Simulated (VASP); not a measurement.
# InPt3 (P1) in VASP: relaxation of cell and atoms with r2SCAN

Aim: the relaxation of cell and atoms of InPt3 with r2SCAN.

All numbers are computed with VASP 6.6.1; they aren't measurements. Logs are shortened: lines on timing, memory, paths and dates and some standing lists are left out, and cuts for length are marked.

## Step 1: The cell of the first run

The typed cell holds 4 atoms: a = 4.082 Å, b = 4.103 Å, c = 4.042 Å, α = 89.69°, β = 89.48°, γ = 90.06°.

## Step 2: Relaxation of cell and atoms, r2SCAN

Contents of POSCAR:

```
InPt3
1.0
    4.0823575900     -0.0021741800      0.0185355500
   -0.0021741800      4.1027603000      0.0111049300
    0.0185355500      0.0111049300      4.0422722300
Pt In
3 1
Direct
    0.5228700000      0.4847290000      0.0404000000
    0.9932430000      0.4940760000      0.4609950000
    0.5237580000      0.0061600000      0.4981780000
    0.9344470000      0.9485330000      0.0237910000
```

Contents of INCAR.step1:

```
  PREC = Accurate
  ENCUT = 600
  ISMEAR = -1
  SIGMA = 0.1
  LREAL = False
  LASPH = True
  NELM = 100
  GGA = PE
  ALGO = Normal
  EDIFF = 1E-4
  LWAVE = True
  LCHARG = False
```

Contents of INCAR.step2:

```
  PREC = Accurate
  ENCUT = 600
  EDIFF = 1E-6
  ISMEAR = -1
  SIGMA = 0.1
  LREAL = False
  LASPH = True
  NELM = 100
  ALGO = Normal
  ISIF = 3
  LWAVE = False
  LCHARG = False
  METAGGA = R2SCAN
  LMIXTAU = True
  IBRION = 2
  NSW = 60
  EDIFFG = -0.03
  ISTART = 1
```

Contents of KPOINTS:

```
Automatic mesh
0
Gamma
  5 5 5
  0.5 0 0.5
```

Potentials or basis: VASP PAW PBE potentials, release 64 (Pt, In_d).

Started as:

```
$ cat potpaw_PBE.64/Pt/POTCAR potpaw_PBE.64/In_d/POTCAR > POTCAR
$ cp INCAR.step1 INCAR
$ mpirun -np 1 vasp_std > vasp.out
$ cp INCAR.step2 INCAR
$ mpirun -np 1 vasp_std > vasp.out
```

OUTCAR:

```text
PREC = Accurate
   ENCUT = 600
   EDIFF = 1E-6
   ISMEAR = -1
   LREAL = False
   LASPH = True
   NELM = 100
   ISIF = 3
   METAGGA = R2SCAN
   IBRION = 2
   NSW = 60
   EDIFFG = -0.03
   ISTART = 1

 ion  position               nearest neighbor table
   1  0.523  0.485  0.040-   4 2.54   2 2.58   3 2.69   2 2.74   4 2.77   3 2.84   3 2.95   2 3.02
                             3 3.05   4 3.07   2 3.20   4 3.26
   2  0.993  0.494  0.461-   4 2.57   1 2.58   1 2.74   3 2.77   3 2.85   4 2.87   3 2.96   4 2.96
                             1 3.02   3 3.02   4 3.19   1 3.20
   3  0.524  0.006  0.498-   4 2.55   1 2.69   4 2.73   2 2.77   1 2.84   2 2.85   1 2.95   2 2.96
                             2 3.02   1 3.05   4 3.10   4 3.20
   4  0.934  0.949  0.024-   1 2.54   3 2.55   2 2.57   3 2.73   1 2.77   2 2.87   2 2.96   1 3.07
                             3 3.10   2 3.19   3 3.20   1 3.26

  LATTYP: Found a triclinic cell.
 ALAT       =     4.0423299800
 B/A-ratio  =     1.4147418204
 C/A-ratio  =     1.0149532386
 COS(alpha) =     0.0046029494
 COS(beta)  =     0.0054513686
 COS(gamma) =     0.7003294864

  Lattice vectors:

 A1 = (  -0.0185355500,  -0.0111049300,  -4.0422722300)
 A2 = (   4.0638220400,  -0.0132791100,  -4.0237366800)
 A3 = (   0.0021741800,  -4.1027603000,  -0.0111049300)

Analysis of symmetry for initial positions (statically):
=====================================================================
 Subroutine PRICEL returns:
 Original cell was already a primitive cell.

 Routine SETGRP: Setting up the symmetry group for a
 triclinic supercell.

 Subroutine GETGRP returns: Found  1 space group operations
 (whereof  1 operations were pure point group operations)
 out of a pool of  2 trial point group operations.

The static configuration has the point symmetry C_1 .

Analysis of symmetry for dynamics (positions and initial velocities):
=====================================================================
 Subroutine PRICEL returns:
 Original cell was already a primitive cell.

 Routine SETGRP: Setting up the symmetry group for a
 triclinic supercell.

 Subroutine GETGRP returns: Found  1 space group operations
 (whereof  1 operations were pure point group operations)
 out of a pool of  2 trial point group operations.

The dynamic configuration has the point symmetry C_1 .

 Subroutine INISYM returns: Found  1 space group operations
 (whereof  1 operations are pure point group operations),
 and found     1 'primitive' translations

----------------------------------------------------------------------------------------

                                     Primitive cell

  volume of cell :      67.7018

  direct lattice vectors                    reciprocal lattice vectors
     4.082357590 -0.002174180  0.018535550     0.244961666  0.000132854 -0.001123619
    -0.002174180  4.102760300  0.011104930     0.000132854  0.243740228 -0.000670212
     0.018535550  0.011104930  4.042272230    -0.001123619 -0.000670212  0.247392608

  length of vectors
     4.082400248  4.102775905  4.042329980     0.244964279  0.243741186  0.247396068

  position of ions in fractional coordinates (direct lattice)
     0.522870000  0.484729000  0.040400000
     0.993243000  0.494076000  0.460995000
     0.523758000  0.006160000  0.498178000
     0.934447000  0.948533000  0.023791000

  ion indices of the primitive-cell ions
   primitive index   ion index
                 1           1
                 2           2
                 3           3
                 4           4

----------------------------------------------------------------------------------------

 KPOINTS: Automatic mesh

Automatic generation of k-mesh.
 Grid dimensions read from file:
 generate k-points for:    5    5    5

 Generating k-lattice:

  Cartesian coordinates                     Fractional coordinates (reciprocal lattice)
     0.048992333  0.000026571 -0.000224724     0.200000000  0.000000000 -0.000000000
     0.000026571  0.048748046 -0.000134042     0.000000000  0.200000000  0.000000000
    -0.000224724 -0.000134042  0.049478522    -0.000000000  0.000000000  0.200000000

  Length of vectors
     0.048992856  0.048748237  0.049479214

  Shift w.r.t. Gamma in fractional coordinates (k-lattice)
     0.500000000  0.000000000  0.500000000

 Subroutine IBZKPT returns following result:
 ===========================================

 Found     63 irreducible k-points:

 Following reciprocal coordinates:
            Coordinates               Weight
  0.100000  0.000000  0.100000      2.000000
  0.300000  0.000000  0.100000      2.000000
  0.500000  0.000000  0.100000      2.000000
 -0.300000  0.000000  0.100000      2.000000
 -0.100000  0.000000  0.100000      2.000000
  0.100000  0.200000  0.100000      2.000000
[... 16 lines left out ...]
  0.500000 -0.200000  0.100000      2.000000
 -0.300000 -0.200000  0.100000      2.000000
 [... further k-points ...]
   k-points           NKPTS =     63   k-points in BZ     NKDIM =     63   number of bands    NBANDS=     25
   number of dos      NEDOS =    301   number of ions     NIONS =      4
   total plane-waves  NPLWV =  41472
   dimension x,y,z NGX =    36 NGY =   36 NGZ =   32
   dimension x,y,z NGXF=    72 NGYF=   72 NGZF=   64
   ions per type =               3   1
   NGX,Y,Z   is equivalent  to a cutoff of  14.66, 14.59, 13.16 a.u.
   NGXF,Y,Z  is equivalent  to a cutoff of  29.32, 29.17, 26.32 a.u.
 SYSTEM =  unknown system
   PREC   = accura    normal or accurate (medium, high low for compatibility)
   ISTART =      1    job   : 0-new  1-cont  2-samecut
   ICHARG =      0    charge: 1-file 2-atom 10-const
   ISPIN  =      1    spin polarized calculation?
   LNONCOLLINEAR =      F non collinear calculations
   LSORBIT =      F    spin-orbit coupling
   LASPH  =      T    aspherical Exc in radial PAW
   ENCUT  =  600.0 eV  44.10 Ry    6.64 a.u.   8.15  8.19  8.07*2*pi/ulx,y,z
   NELM   =    100;   NELMIN=  2; NELMDL=  0     # of ELM steps
   EDIFF  = 0.1E-05   stopping-criterion for ELM
   LREAL  =      F    real-space projection
   EDIFFG = -.3E-01   stopping-criterion for IOM
   NSW    =     60    number of steps for IOM
   IBRION =      2    ionic relax: 0-MD 1-quasi-New 2-CG
   NFREE  =      1    steps in history (QN), initial steepest desc. (CG)
   ISIF   =      3    stress and relaxation
   ISYM   =      2    0-nonsym 1-usesym 2-fastsym
   POTIM  = 0.5000    time-step for ionic-motion
   TEBEG  =    0.0;   TEEND  =   0.0 temperature during run
   PSTRESS=    0.0 pullay stress
   NELECT =      43.0000    total number of electrons
   NUPDOWN=      -1.0000    fix difference up-down
   EMIN   =  10.00;   EMAX   =-10.00  energy-range for DOS
   EFERMI =   0.00;   METHOD = LEGACY
   ISMEAR =    -1;   SIGMA  =   0.10  broadening in eV -4-tet -1-fermi 0-gaus
   EFERMI_NEDOS =   21; number of points for ismear=-14 and -15
   IALGO  =     38    algorithm
   IMIX   =      4    mixing-type and parameters
     AMIX     =   0.40;   BMIX     =  1.00
     AMIX_MAG =   1.60;   BMIX_MAG =  1.00
  volume/ion in A,a.u.               =      16.93       114.22
  Fermi-wavevector in a.u.,A,eV,Ry     =   1.407227  2.659274 26.943457  1.980288
  Thomas-Fermi vector in A             =   2.529508
   LORBIT       =      0    0 simple, 1 ext, 2 COOP (PROOUT), +10 PAW based schemes
   METAGGA = R2SCAN    functional components
   LHFCALC =     F    Hartree Fock is set to
   AEXX    =    0.0000 exact exchange contribution
   IVDW    =     0    specifies the selected vdW correction
   LEPSILON=     F    determine dielectric tensor
   LRPA    =     F    only Hartree local field effects (RPA)
 conjugate gradient relaxation of ions
 non-spin polarized calculation
  energy-cutoff  :      600.00
  volume of cell :       67.70
 maximum number of plane-waves:      2284
 NGX is ok and might be reduce to    36
   NGX = 17   NGY = 17   NGZ = 17

--------------------------------------- Ionic step        1  -------------------------------------------

 number of electron      42.9999998 magnetization

 Free energy of the ion-electron system (eV)
  ---------------------------------------------------
  ext. energy  EPLUGINS =         0.00000000
  ---------------------------------------------------
  free energy    TOTEN  =      -177.60251773 eV

  energy without entropy =     -177.49980637  energy(sigma->0) =     -177.55116205

------------------------ aborting loop because EDIFF is reached ----------------------------------------

  FORCE on cell =-STRESS in cart. coord.  units (eV):
  Direction    XX          YY          ZZ          XY          YZ          ZX
  --------------------------------------------------------------------------------------
  -------------------------------------------------------------------------------------
  Total        2.6025145      2.0851593      2.6276959      1.2547903     -1.7279602     -0.0315899
  in kB       61.5890351     49.3457189     62.1849574     29.6948675    -40.8925286     -0.7475822
  external PRESSURE =      57.7065705 kB  Pullay stress =       0.0000000 kB
[... 61 lines left out ...]
  energy  without entropy=     -178.0308615525  energy(sigma->0) =     -178.08497714

--------------------------------------- Ionic step        3  -------------------------------------------

 number of electron      43.0000007 magnetization

 E-fermi :   9.0461     XC(G=0): -13.3746

 val. band max:        9.0450517105   @ k =   0.3000  -0.4000   0.3000
 cond. band min:       9.0494488936   @ k =  -0.3000  -0.4000   0.3000
 fundamental gap:      0.0043971831
 Fermi energy:         9.0461175153

 k-point     1 :       0.1000    0.0000    0.1000
  band No.  band energies     occupation
      1      -5.6868      2.00000
      2      -5.6799      2.00000
      3      -5.6644      2.00000
      4      -5.6552      2.00000
      5      -5.6516      2.00000
      6      -0.4994      2.00000
[... 661 lines left out ...]
     24      12.4573      0.00000
     25      13.4534      0.00000

 [... further k-points ...]
[... 5 lines left out ...]
  --------------------------------------------------------------------------------------
  -------------------------------------------------------------------------------------
  Total       -5.8016696     -6.0150084     -5.6649810     -0.1149861      0.0758823     -0.1689714
  in kB     -130.2231903   -135.0117528   -127.1551023     -2.5809559      1.7032403     -3.7926999
  external PRESSURE =    -130.7966818 kB  Pullay stress =       0.0000000 kB
[... 19 lines left out ...]
  FREE ENERGIE OF THE ION-ELECTRON SYSTEM (eV)
  ---------------------------------------------------
  free  energy   TOTEN  =      -178.3095001208 eV

  energy  without entropy=     -178.2050771230  energy(sigma->0) =     -178.25728862

[... ionic steps 4 to 13 ...]

--------------------------------------- Ionic step       14  -------------------------------------------

 number of electron      42.9999996 magnetization

------------------------ aborting loop because EDIFF is reached ----------------------------------------

  FORCE on cell =-STRESS in cart. coord.  units (eV):
  Direction    XX          YY          ZZ          XY          YZ          ZX
  --------------------------------------------------------------------------------------
  -------------------------------------------------------------------------------------
  Total       -0.0953587     -0.1019051     -0.1030622     -0.0160110      0.0147108     -0.0008903
  in kB       -2.3485836     -2.5098132     -2.5383123     -0.3943346      0.3623101     -0.0219275
  external PRESSURE =      -2.4655697 kB  Pullay stress =       0.0000000 kB
[... 61 lines left out ...]
  energy  without entropy=     -178.7464144829  energy(sigma->0) =     -178.79247216

--------------------------------------- Ionic step       16  -------------------------------------------

 number of electron      42.9999997 magnetization

 Free energy of the ion-electron system (eV)
  ---------------------------------------------------
  ext. energy  EPLUGINS =         0.00000000
  ---------------------------------------------------
  free energy    TOTEN  =      -178.83866883 eV

  energy without entropy =     -178.74634449  energy(sigma->0) =     -178.79250666

 E-fermi :  10.6104     XC(G=0): -14.0332

 val. band max:       10.6035679496   @ k =  -0.3000  -0.4000   0.3000
 cond. band min:      10.6369920325   @ k =  -0.1000   0.2000   0.1000
 fundamental gap:      0.0334240829
 Fermi energy:        10.6103678305

 k-point     1 :       0.1000    0.0000    0.1000
  band No.  band energies     occupation
      1      -4.3088      2.00000
      2      -4.3029      2.00000
      3      -4.2685      2.00000
      4      -4.2661      2.00000
      5      -4.2639      2.00000
      6       0.1585      2.00000
[... 661 lines left out ...]
     24      14.3159      0.00000
     25      15.4419      0.00000

 [... further k-points ...]
[... 5 lines left out ...]
  --------------------------------------------------------------------------------------
  -------------------------------------------------------------------------------------
  Total        0.0449558      0.0334478      0.0396143     -0.0254769      0.0291694     -0.0063284
  in kB        1.1088925      0.8250314      0.9771378     -0.6284210      0.7194992     -0.1560990
  external PRESSURE =       0.9703539 kB  Pullay stress =       0.0000000 kB
[... 19 lines left out ...]
  FREE ENERGIE OF THE ION-ELECTRON SYSTEM (eV)
  ---------------------------------------------------
  free  energy   TOTEN  =      -178.8386688309 eV

  energy  without entropy=     -178.7463444909  energy(sigma->0) =     -178.79250666

 reached required accuracy - stopping structural energy minimisation
```

Wall time 32 min (1 thread of Intel Xeon 6975P-C (Granite Rapids), shared host); peak memory 0.3 GiB.

Results:

```yaml
Free_energy: -178.8387 eV
Relaxed_volume: 16.24 Å³/atom
Relaxed_cell: a = 4.008 Å, b = 4.043 Å, c = 4.008 Å, α = 90.05°, β = 89.99°, γ = 89.96°
Space_group_after_relaxing_to_0.1_Å: Pm-3m (No. 221)
Energy_gained_by_relaxing: 309.0 meV/atom
Ionic_steps: 16
Pressure_after_relaxing: 0.1 GPa
Largest_force_after_relaxing: 0.019 eV/Å
Band_gap_on_the_k_mesh: zero (an odd number of electrons rules out a gap without spin polarisation)
```

Forces in eV/Å, atoms in the order of the input:
```
Pt  -0.011 -0.002 -0.006
Pt   0.008  0.015  0.008
Pt   0.003 -0.011 -0.002
In   0.000 -0.003  0.000
```

Stress tensor (GPa, compression positive):
```
 0.11 -0.06 -0.02
-0.06  0.08  0.07
-0.02  0.07  0.10
```

Step by step:
```tsv
step	energy change (eV)	largest force (eV/Å)	pressure (GPa)	volume (Å³)
1	0.0000	4.0035	5.77	67.70
2	-0.5366	0.4744	-18.18	73.81
3	-0.7070	0.9891	-13.08	71.38
4	-0.7517	2.1643	19.40	61.07
5	-1.0937	0.8617	0.14	65.49
6	-1.0939	0.8793	0.51	65.38
7	-1.1807	0.5337	1.08	64.88
8	-1.2023	0.5267	2.26	64.44
9	-1.2122	0.1390	-4.23	66.34
10	-1.2209	0.2768	-1.72	65.55
11	-1.2349	0.0847	0.27	64.90
12	-1.2350	0.0774	0.19	64.93
13	-1.2360	0.0460	-0.14	65.02
14	-1.2360	0.0371	-0.25	65.05
15	-1.2360	0.0130	0.40	64.86
16	-1.2362	0.0191	0.10	64.95
```

Final structure:
```
Pt In
1.0
     4.00792    0.00117    0.00023
     0.00181    4.04305   -0.00223
     0.00043   -0.00113    4.00847
Pt In
3 1
Direct
  0.49389 0.48359 0.00596
  0.99342 0.48300 0.50560
  0.49335 0.98357 0.50602
  0.99367 0.98334 0.00579
```

Levels at points of the mesh, in eV from the Fermi level:
| k point | band 19 | band 20 | band 21 | band 22 | band 23 | band 24 | band 25 |
| --- | --- | --- | --- | --- | --- | --- | --- |
| (0.50, 0.00, 0.50) | -1.90 | -1.67 | -1.53 | -0.52 | 1.56 | 1.56 | 7.51 |

Caveat: the PAW data sets were made with another functional, which shifts forces and pressure a little; spin-orbit coupling is left out, which moves the levels of the heavy elements.

The gap in the log of VASP goes by the Fermi energy; the results here count the filled bands.